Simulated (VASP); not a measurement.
The input files of a VASP run:

**POSCAR**
```
CaF2
1
    0.0000000000     2.7300000000     2.7300000000
    2.7300000000     0.0000000000     2.7300000000
    2.7300000000     2.7300000000     0.0000000000
Ca F
1 2
Direct
 -0.0128205128   0.0128205128   0.0311355311
  0.2500000000   0.2500000000   0.2500000000
  0.7500000000   0.7500000000   0.7500000000
```

File KPOINTS:
```
Automatic mesh
0
Gamma
5 5 5
0 0 0
```

INCAR:
```
SYSTEM = CaF2
PREC = Accurate
ENCUT = 520
EDIFF = 1E-6
NELM = 100
ALGO = Normal
LREAL = .FALSE.
LASPH = .TRUE.
ISMEAR = 0
SIGMA = 0.05
GGA = PE
LWAVE = .FALSE.
LCHARG = .FALSE.
ISIF = 2
IBRON = 2
NSW = 10
POTIM = 0.5
ISYM = 0
```

POTCAR, in this order: Ca_sv F (PBE.64 set). Program: vasp_std.

What VASP printed:

**Question.** The run ends quietly. Is anything wrong with it?

**Answer.** The cause: IBRION is misspelt, so VASP ignores the line and takes its default. The run ends without an error. Against the sound run, the energy per atom (σ→0) rises by 0.013 eV/atom; the pressure rises by 0.74 GPa; the largest force rises by 0.610 eV/Å. To mend it, set IBRION = 2, set NSW = 40, set EDIFFG = -0.01, remove IBRON, remove POTIM, remove ISYM.

The mended run (PBE GGA, plane waves, VASP's PBE PAW potentials (set 64)) converges, and its OSZICAR ends with
```
   6 F= -.17328053E+02 E0= -.17328053E+02  d E =-.558952E-03
```

The compound is CaF2 in the fluorite structure. The cell was not relaxed at this level, atoms are displaced from their ideal sites.
